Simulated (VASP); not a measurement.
A 78-atom supercell of Al2O3 (corundum) holds Al vacancy with a neighbouring O vacancy in charge state +2. It is relaxed twice, with the total moment held at 1 and at 3 μB. Computed with PBE GGA, VASP's PBE PAW potentials (set 64) (plane waves; VASP). Run with PREC = Normal, LREAL = Auto, ISYM = 0, NELECT = 373.0, EDIFF = 1E-5, 400 eV cut-off, 1×1×1 Γ-centred mesh, Gaussian smearing of 0.050 eV, potentials Al O.

The cell is charged, with a uniform compensating background. The supercell is sampled at Γ alone, which is coarse: total energies, pressure and levels can be off, energies of defects by several tenths of an eV.

Question: Which spin state lies lower, and by how much?

Answer: In this PBE run the state with 3 μB lies lower, by 0.06 eV. That is too little to settle the defect's true ground state: PBE spreads holes on oxygen too widely, and the smearing leaves some levels partly filled.

The cell is a supercell with a defect, built from Al2O3 (corundum).
